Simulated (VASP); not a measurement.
Level of theory: PBE GGA, VASP's PBE PAW potentials (set 64) (plane waves; VASP).

VASP input:

**POSCAR**
```
GaP
1
    0.0000000000     2.6954881662     2.7504981288
    2.6954881662     0.0000000000     2.7504981288
    2.6954881662     2.6954881662     0.0000000000
Ga P
1 1
Direct
  0.0000000000   0.0000000000   0.0000000000
  0.2500000000   0.2500000000   0.2500000000
```

INCAR:
```
# general
SYSTEM  = GaP
PREC    = Accurate
ENCUT   = 480
LREAL   = .FALSE.
LASPH   = .TRUE.

# electronic loop
EDIFF   = 1E-7
NELM    = 100
ALGO    = Normal
LMAXMIX = 4

# smearing
ISMEAR  = 0
SIGMA   = 0.05

# functional
GGA     = PE

# ions
ISIF    = 2

# output
LWAVE   = .FALSE.
LCHARG  = .FALSE.
```

**KPOINTS**
```
Regular mesh
0
gamma
 8 8 8
```

POTCAR, in this order: Ga_d P (PBE.64 set). Program: vasp_std.

The run wrote:

### OSZICAR
```
       N       E                     dE             d eps       ncg     rms          rms(c)
DAV:   1     0.764223334049E+02    0.76422E+02   -0.88958E+03  1550   0.192E+03
DAV:   2    -0.378128096457E+01   -0.80204E+02   -0.77295E+02  1689   0.312E+02
DAV:   3    -0.927683247703E+01   -0.54956E+01   -0.54631E+01  1914   0.724E+01
DAV:   4    -0.937458944693E+01   -0.97757E-01   -0.97706E-01  1942   0.105E+01
DAV:   5    -0.937685473424E+01   -0.22653E-02   -0.22651E-02  1919   0.129E+00    0.432E+00
DAV:   6    -0.913075688908E+01    0.24610E+00   -0.46895E-01  2294   0.130E+01    0.285E+00
DAV:   7    -0.910300010655E+01    0.27757E-01   -0.12029E-01  1943   0.261E+00    0.114E+00
DAV:   8    -0.910303312560E+01   -0.33019E-04   -0.14959E-02  1819   0.185E+00    0.177E-01
DAV:   9    -0.910339402375E+01   -0.36090E-03   -0.16125E-03  2009   0.702E-01    0.871E-02
DAV:  10    -0.910345377902E+01   -0.59755E-04   -0.13018E-04  2228   0.128E-01    0.392E-02
DAV:  11    -0.910352431650E+01   -0.70537E-04   -0.10338E-04  1669   0.104E-01    0.614E-03
DAV:  12    -0.910352370837E+01    0.60813E-06   -0.41318E-06  2079   0.343E-02    0.306E-03
DAV:  13    -0.910352411176E+01   -0.40339E-06   -0.12764E-06  1729   0.110E-02    0.174E-03
DAV:  14    -0.910352404466E+01    0.67095E-07   -0.83242E-08  1317   0.392E-03
   1 F= -.91035240E+01 E0= -.91035240E+01  d E =-.122960E-10
```

OUTCAR:
```
------------------------ aborting loop because EDIFF is reached ----------------------------------------
  FORCE on cell =-STRESS in cart. coord.  units (eV):
  Direction    XX          YY          ZZ          XY          YZ          ZX
  --------------------------------------------------------------------------------------
  Total        1.0236245      1.0236245      0.6379107      0.0000000      0.0000000      0.0000000
  in kB       41.0331675     41.0331675     25.5713852      0.0000000      0.0000000      0.0000000
  external PRESSURE =      35.8792401 kB  Pullay stress =       0.0000000 kB
  volume of cell :       39.97
      direct lattice vectors                 reciprocal lattice vectors
     0.000000000  2.695488166  2.750498129    -0.185495157  0.185495157  0.181785254
     2.695488166  0.000000000  2.750498129     0.185495157 -0.185495157  0.181785254
     2.695488166  2.695488166  0.000000000     0.185495157  0.185495157 -0.181785254
  FREE ENERGIE OF THE ION-ELECTRON SYSTEM (eV)
  ---------------------------------------------------
  free  energy   TOTEN  =        -9.1035240447 eV

  energy  without entropy=       -9.1035240446  energy(sigma->0) =       -9.10352404
```
(Selected blocks of OUTCAR.)

The compound is GaP in the zinc blende structure. This cell was strained or had an atom moved on purpose.
